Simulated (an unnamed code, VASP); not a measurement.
# One calculation of GaF, two programs

```
Ga F
1.0
     0.00000    2.57696    2.57696
     2.57696    0.00000    2.57696
     2.57696    2.57696    0.00000
Ga F
1 1
Direct
  0.25000 0.25000 0.25000
  0.00000 0.00000 0.00000
```

The cell was built by a generator and needn't be a form met in nature.

Alike in both runs: task relaxation of cell and atoms; functional PBE; k mesh 9 × 9 × 9; occupations fermi-dirac, width 0.05 eV; no spin polarisation.

|  | VASP | unnamed code |
| --- | --- | --- |
| version | VASP 6.6.1 | unnamed code |
| potentials or method | VASP PAW PBE potentials, release 64 (Ga_d_GW, F_GW) | unnamed-code PAW |
| plane-wave cutoff (eV) | 680 | 420 |
| valence electrons in the cell | 20 | 20 |

VASP gave:

* gap on the k mesh at the Fermi level, each at its own relaxed structure (eV): 2.31
* relaxed volume (Å³/atom): 22.41
* relaxed cell length with the largest relative difference (Å): 3.987
* energy change over the relaxation (meV/atom): -194

Task: Which values does the unnamed code return?

Result: gap on the k mesh at the Fermi level, each at its own relaxed structure (eV): 2.42; relaxed volume (Å³/atom): 23.05; relaxed cell length with the largest relative difference (Å): 4.024; energy change over the relaxation (meV/atom): -208.

Caveats: the volume moved by over 15 %; an odd mesh through Γ misses points on the zone boundary, where band edges often lie (VASP); odd divisions of the mesh miss points on the zone boundary, where band edges often lie, so the gap on the mesh can be too wide (unnamed code); the plane-wave basis is chosen anew once the cell has moved, so the energies of steps on either side of that aren't comparable (unnamed code).

Cost of the runs:

- unnamed code: 12 s of wall time on 2 threads of an Arm Neoverse V2, started by `dft run input.yaml --threads 2 --pin off --max-ram 5632MiB --backend cpu --events-out ev --progress --plain --runs-dir out`.

Each run was timed once on a shared host, so it is rough. The unnamed code's time covers its whole relaxation, of 11 steps. The unnamed code was a development build. These times show the scale of the cost.
